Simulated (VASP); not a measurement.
# KPbO3 (Pm-3m) in VASP: notebook

The runs below take KPbO3 through relaxation of cell and atoms, with PBEsol.

Everything below comes from runs of VASP 6.6.1. Logs are shortened: lines on timing, memory, paths and dates and some standing lists are left out, and cuts for length are marked.

**1. The cell of the first run**

It takes space group Pm-3m (No. 221, cubic). Conventional cell: a = 4.280 Å, b = 4.280 Å, c = 4.280 Å, α = 90.00°, β = 90.00°, γ = 90.00°. K (site symmetry m-3m) has 12 O at 3.03 Å and 8 Pb at 3.71 Å within 4.0 Å. Within 2.8 Å of Pb (site symmetry m-3m) lie 6 O at 2.14 Å. Within 2.8 Å of O (site symmetry 4/mmm) lie 2 Pb at 2.14 Å.

**2. Relaxation of cell and atoms, PBEsol**

The input, INCAR:

```
SYSTEM = KPbO3
PREC     = Accurate       ! precision mode
ENCUT    = 600            ! plane-wave cutoff, eV
EDIFF    = 1E-7           ! SCF threshold, eV
ISMEAR   = -1             ! smearing method
SIGMA    = 0.1            ! smearing width, eV
LREAL    = .False.        ! projectors in reciprocal space
LASPH    = .True.         ! aspherical terms in the spheres
NELM     = 120            ! most SCF steps
ALGO     = Normal         ! electronic algorithm
ISIF     = 3              ! what is computed and relaxed
LWAVE    = .False.        ! write WAVECAR
LCHARG   = .False.        ! write CHGCAR
GGA      = PS             ! functional
IBRION   = 2              ! ionic algorithm
NSW      = 80             ! ionic steps
EDIFFG   = -0.01          ! ionic threshold
GGA_COMPAT= .False.      
NELMIN   = 4
```

The input, KPOINTS:

```
Automatic mesh
0
Gamma
  10 10 10
  0 0 0
```

The input, POSCAR:

```
KPbO3
1.0
    4.2797388667      0.0000000000      0.0000000000
    0.0000000000      4.2797388667      0.0000000000
    0.0000000000      0.0000000000      4.2797388667
K Pb O
1 1 3
Direct
    0.0000000000      0.0000000000      0.0000000000
    0.5000000000      0.5000000000      0.5000000000
    0.5000000000      0.5000000000      0.0000000000
    0.0000000000      0.5000000000      0.5000000000
    0.5000000000      0.0000000000      0.5000000000
```

Potentials or basis: VASP PAW PBE potentials, release 64 (K_sv, Pb_d, O).

Launch:

```sh
> cat potpaw_PBE.64/K_sv/POTCAR potpaw_PBE.64/Pb_d/POTCAR potpaw_PBE.64/O/POTCAR > POTCAR
> mpirun -np 1 vasp_std > vasp.out
```

OUTCAR:

```text
SYSTEM = KPbO3
   PREC = Accurate
   ENCUT = 600
   EDIFF = 1E-7
   ISMEAR = -1
   LREAL = .False.
   LASPH = .True.
   NELM = 120
   ISIF = 3
   GGA = PS
   IBRION = 2
   NSW = 80
   EDIFFG = -0.01
   NELMIN = 4

 ion  position               nearest neighbor table
   1  0.000  0.000  0.000-   2 3.71   2 3.71   2 3.71   2 3.71   2 3.71   2 3.71   2 3.71   2 3.71

   2  0.500  0.500  0.500-   3 2.14   4 2.14   5 2.14   3 2.14   5 2.14   4 2.14   1 3.71   1 3.71
                             1 3.71   1 3.71   1 3.71   1 3.71   1 3.71   1 3.71
   3  0.500  0.500  0.000-   2 2.14   2 2.14
   4  0.000  0.500  0.500-   2 2.14   2 2.14
   5  0.500  0.000  0.500-   2 2.14   2 2.14

  LATTYP: Found a simple cubic cell.
 ALAT       =     4.2797388667

  Lattice vectors:

 A1 = (   4.2797388667,   0.0000000000,   0.0000000000)
 A2 = (   0.0000000000,   4.2797388667,   0.0000000000)
 A3 = (   0.0000000000,   0.0000000000,   4.2797388667)

Analysis of symmetry for initial positions (statically):
=====================================================================
 Subroutine PRICEL returns:
 Original cell was already a primitive cell.

 Routine SETGRP: Setting up the symmetry group for a
 simple cubic supercell.

 Subroutine GETGRP returns: Found 48 space group operations
 (whereof 48 operations were pure point group operations)
 out of a pool of 48 trial point group operations.

The static configuration has the point symmetry O_h .

Analysis of symmetry for dynamics (positions and initial velocities):
=====================================================================
 Subroutine PRICEL returns:
 Original cell was already a primitive cell.

 Routine SETGRP: Setting up the symmetry group for a
 simple cubic supercell.

 Subroutine GETGRP returns: Found 48 space group operations
 (whereof 48 operations were pure point group operations)
 out of a pool of 48 trial point group operations.

The dynamic configuration has the point symmetry O_h .

 Subroutine INISYM returns: Found 48 space group operations
 (whereof 48 operations are pure point group operations),
 and found     1 'primitive' translations

----------------------------------------------------------------------------------------

                                     Primitive cell
[... 96 lines left out ...]
   NELM   =    120;   NELMIN=  4; NELMDL= -5     # of ELM steps
   EDIFF  = 0.1E-06   stopping-criterion for ELM
   LREAL  =      F    real-space projection
   EDIFFG = -.1E-01   stopping-criterion for IOM
   NSW    =     80    number of steps for IOM
   IBRION =      2    ionic relax: 0-MD 1-quasi-New 2-CG
   NFREE  =      1    steps in history (QN), initial steepest desc. (CG)
   ISIF   =      3    stress and relaxation
   ISYM   =      2    0-nonsym 1-usesym 2-fastsym
   POTIM  = 0.5000    time-step for ionic-motion
   TEBEG  =    0.0;   TEEND  =   0.0 temperature during run
   PSTRESS=    0.0 pullay stress
   NELECT =      41.0000    total number of electrons
   NUPDOWN=      -1.0000    fix difference up-down
   EMIN   =  10.00;   EMAX   =-10.00  energy-range for DOS
   EFERMI =   0.00;   METHOD = LEGACY
   ISMEAR =    -1;   SIGMA  =   0.10  broadening in eV -4-tet -1-fermi 0-gaus
   EFERMI_NEDOS =   21; number of points for ismear=-14 and -15
   IALGO  =     38    algorithm
   IMIX   =      4    mixing-type and parameters
     AMIX     =   0.40;   BMIX     =  1.00
     AMIX_MAG =   1.60;   BMIX_MAG =  1.00
  volume/ion in A,a.u.               =      15.68       105.80
  Fermi-wavevector in a.u.,A,eV,Ry     =   1.319022  2.492591 23.671690  1.739820
  Thomas-Fermi vector in A             =   2.448950
   LORBIT       =      0    0 simple, 1 ext, 2 COOP (PROOUT), +10 PAW based schemes
   GGA     = PS    functional components
   LHFCALC =     F    Hartree Fock is set to
   AEXX    =    0.0000 exact exchange contribution
   IVDW    =     0    specifies the selected vdW correction
   LEPSILON=     F    determine dielectric tensor
   LRPA    =     F    only Hartree local field effects (RPA)
 conjugate gradient relaxation of ions
 non-spin polarized calculation
  energy-cutoff  :      600.00
  volume of cell :       78.39
 maximum number of plane-waves:      2641
 NGX is ok and might be reduce to    36
   NGX = 17   NGY = 17   NGZ = 17

 number of electron      41.0000022 magnetization

 Free energy of the ion-electron system (eV)
  ---------------------------------------------------
  ext. energy  EPLUGINS =         0.00000000
  ---------------------------------------------------
  free energy    TOTEN  =       -24.83499549 eV

  energy without entropy =      -24.67878052  energy(sigma->0) =      -24.75688801

 E-fermi :   1.4765     XC(G=0): -10.1406

 val. band max:        1.4725764970   @ k =   0.5000   0.3000   0.2000
 cond. band min:       1.4775602913   @ k =   0.4000   0.4000   0.3000
 fundamental gap:      0.0049837944
 Fermi energy:         1.4764884157

 k-point     1 :       0.0000    0.0000    0.0000
  band No.  band energies     occupation
      1     -25.5137      2.00000
      2     -15.9992      2.00000
      3     -15.9992      2.00000
      4     -15.7967      2.00000
      5     -13.3149      2.00000
      6     -13.3149      2.00000
[... 637 lines left out ...]
     23       9.4122      0.00000
     24      10.5164      0.00000

 [... further k-points ...]

------------------------ aborting loop because EDIFF is reached ----------------------------------------

  FORCE on cell =-STRESS in cart. coord.  units (eV):
  Direction    XX          YY          ZZ          XY          YZ          ZX
  --------------------------------------------------------------------------------------
  -------------------------------------------------------------------------------------
  Total        0.0484524      0.0484524      0.0484524      0.0000000      0.0000000     -0.0000000
  in kB        0.9903163      0.9903163      0.9903163      0.0000000      0.0000000     -0.0000000
  external PRESSURE =       0.9903163 kB  Pullay stress =       0.0000000 kB

 VOLUME and BASIS-vectors are now :
 -----------------------------------------------------------------------------
  energy-cutoff  :      600.00
  volume of cell :       78.39
      direct lattice vectors                 reciprocal lattice vectors
     4.279738867  0.000000000  0.000000000     0.233659116  0.000000000  0.000000000
     0.000000000  4.279738867  0.000000000     0.000000000  0.233659116  0.000000000
     0.000000000  0.000000000  4.279738867     0.000000000  0.000000000  0.233659116

 POSITION                                       TOTAL-FORCE (eV/Angst)
 -----------------------------------------------------------------------------------
      0.00000      0.00000      0.00000         0.000000      0.000000      0.000000
      2.13987      2.13987      2.13987         0.000000      0.000000      0.000000
      2.13987      2.13987      0.00000         0.000000      0.000000      0.000000
      0.00000      2.13987      2.13987         0.000000      0.000000      0.000000
      2.13987      0.00000      2.13987         0.000000      0.000000      0.000000
 -----------------------------------------------------------------------------------
    total drift:                                0.000000      0.000000      0.000000

  FREE ENERGIE OF THE ION-ELECTRON SYSTEM (eV)
  ---------------------------------------------------
  free  energy   TOTEN  =       -24.8349954931 eV

  energy  without entropy=      -24.6787805229  energy(sigma->0) =      -24.75688801

 reached required accuracy - stopping structural energy minimisation
```

OSZICAR:

```text
N       E                     dE             d eps       ncg     rms          rms(c)
DAV:   1     0.488118557643E+03    0.48812E+03   -0.22992E+04  2688   0.208E+03
DAV:   2     0.139892516210E+02   -0.47413E+03   -0.46466E+03  3352   0.526E+02
DAV:   3    -0.262552267191E+02   -0.40244E+02   -0.39689E+02  3304   0.164E+02
DAV:   4    -0.278799472009E+02   -0.16247E+01   -0.16087E+01  4280   0.336E+01
DAV:   5    -0.279332285231E+02   -0.53281E-01   -0.53269E-01  3752   0.467E+00    0.102E+01
DAV:   6    -0.248723198129E+02    0.30609E+01   -0.16191E+01  3864   0.464E+01    0.424E+00
DAV:   7    -0.248628361062E+02    0.94837E-02   -0.84495E-01  3416   0.826E+00    0.258E+00
DAV:   8    -0.248447246742E+02    0.18111E-01   -0.22333E-01  4160   0.502E+00    0.732E-01
DAV:   9    -0.248347729307E+02    0.99517E-02   -0.77699E-02  3960   0.328E+00    0.211E-01
DAV:  10    -0.248349222975E+02   -0.14937E-03   -0.58144E-03  4280   0.822E-01    0.621E-02
DAV:  11    -0.248349783108E+02   -0.56013E-04   -0.17316E-04  3624   0.102E-01    0.320E-02
DAV:  12    -0.248349949323E+02   -0.16622E-04   -0.29257E-05  3912   0.451E-02    0.521E-03
DAV:  13    -0.248349955520E+02   -0.61974E-06   -0.19650E-06  3960   0.241E-02    0.148E-03
DAV:  14    -0.248349954931E+02    0.58903E-07   -0.23867E-07  2880   0.787E-03
   1 F= -.24834995E+02 E0= -.24756888E+02  d E =-.248350E+02
```

Wall time 1.7 min (1 thread of Oxide Virtual Turin-like, shared host); peak memory 0.26 GiB.

Results:

```
Free energy             : -24.8350 eV
Pressure after relaxing : 0.1 GPa
Band gap on the k mesh  : zero (an odd number of electrons rules out a gap without spin polarisation)
```

Final structure:
```
K Pb O
1.0
     4.27974    0.00000    0.00000
     0.00000    4.27974    0.00000
     0.00000    0.00000    4.27974
K Pb O
1 1 3
Cartesian
  0.0000 0.0000 0.0000
  2.1399 2.1399 2.1399
  2.1399 2.1399 0.0000
  0.0000 2.1399 2.1399
  2.1399 0.0000 2.1399
```

Caveat: the relaxation stopped at its first step, so nothing moved; the PAW data sets were made with another functional, which shifts forces and pressure a little; spin-orbit coupling is left out, which moves the levels of the heavy elements; an odd number of electrons without spin polarisation forces a metal; a magnetic or distorted state may lie lower.

**3. Relaxation of cell and atoms, PBEsol**

This run uses another cell than the first one, of 16.58 Å³/atom.

The input, INCAR:

```
SYSTEM = KPbO3
PREC = Accurate
ENCUT = 600
EDIFF = 1E-7
ISMEAR = -1
SIGMA = 0.1
LREAL = .FALSE.
LASPH = .TRUE.
NELM = 120
ALGO = Normal
ISIF = 3
LWAVE = .FALSE.
LCHARG = .FALSE.
GGA = PS
IBRION = 2
NSW = 80
EDIFFG = -0.01
GGA_COMPAT = .FALSE.
NELMIN = 4
```

The input, KPOINTS:

```
regular mesh
0
G
  10 10 10
  0 0 0
```

Edit POSCAR of step 2 so:

```diff
@@ -2,5 +2,5 @@
 1.0
-    4.2797388667      0.0000000000      0.0000000000
-    0.0000000000      4.2797388667      0.0000000000
-    0.0000000000      0.0000000000      4.2797388667
+    4.3600000000      0.0000000000      0.0000000000
+    0.0000000000      4.3600000000      0.0000000000
+    0.0000000000      0.0000000000      4.3600000000
 K Pb O
```

Potentials or basis: VASP PAW PBE potentials, release 64 (K_sv, Pb_d, O).

Launch:

```sh
> cat potpaw_PBE.64/K_sv/POTCAR potpaw_PBE.64/Pb_d/POTCAR potpaw_PBE.64/O/POTCAR > POTCAR
> mpirun -np 1 vasp_std > vasp.out
```

Run time: 6.6 min. Hardware: 1 thread of Oxide Virtual Turin-like, shared host; peak memory 0.28 GiB.

The run converged. Its results:

```yaml
Free_energy: -24.8414 eV
Relaxed_volume: 15.69 Å³/atom
Relaxed_cell: a = 4.281 Å, b = 4.281 Å, c = 4.281 Å, α = 90.00°, β = 90.00°, γ = 90.00°
Space_group_after_relaxing_to_0.1_Å: Pm-3m (No. 221)
Energy_gained_by_relaxing: 11.3 meV/atom
Ionic_steps: 3
Pressure_after_relaxing: 0.0 GPa
Band_gap_on_the_k_mesh: zero (an odd number of electrons rules out a gap without spin polarisation)
```

Step by step:
```
step  energy change (eV)  largest force (eV/Å)  pressure (GPa)  volume (Å³)
   1              0.0000                0.0000           -3.92        82.88
   2             -0.0562                0.0000            0.35        78.11
   3             -0.0566                0.0000            0.00        78.46
```

Final structure:
```cif
data_structure
_symmetry_space_group_name_H-M 'P 1'
_symmetry_Int_Tables_number 1
_cell_length_a 4.2810
_cell_length_b 4.2810
_cell_length_c 4.2810
_cell_angle_alpha 90.000
_cell_angle_beta 90.000
_cell_angle_gamma 90.000
_cell_volume 78.46
loop_
_atom_site_label
_atom_site_type_symbol
_atom_site_fract_x
_atom_site_fract_y
_atom_site_fract_z
_atom_site_occupancy
K1 K 0.00000 0.00000 0.00000 1
Pb1 Pb 0.50000 0.50000 0.50000 1
O1 O 0.50000 0.50000 0.00000 1
O2 O 0.00000 0.50000 0.50000 1
O3 O 0.50000 0.00000 0.50000 1
```

Levels at points of the mesh, in eV from the Fermi level:
| k point | band 18 | band 19 | band 20 | band 21 | band 22 | band 23 | band 24 |
| --- | --- | --- | --- | --- | --- | --- | --- |
| (0.00, 0.00, 0.00) | -0.57 | -0.57 | -0.55 | -0.55 | -0.55 | 6.84 | 8.19 |
| (0.50, 0.00, 0.00) | -0.65 | -0.65 | -0.60 | -0.60 | 3.44 | 7.84 | 9.32 |
| (0.50, 0.50, 0.00) | -0.74 | -0.74 | 0.06 | 0.20 | 5.29 | 8.18 | 8.18 |
| (0.50, 0.50, 0.50) | 0.07 | 0.22 | 0.22 | 0.22 | 6.66 | 6.66 | 6.66 |

Caveat: the PAW data sets were made with another functional, which shifts forces and pressure a little; spin-orbit coupling is left out, which moves the levels of the heavy elements; an odd number of electrons without spin polarisation forces a metal; a magnetic or distorted state may lie lower.
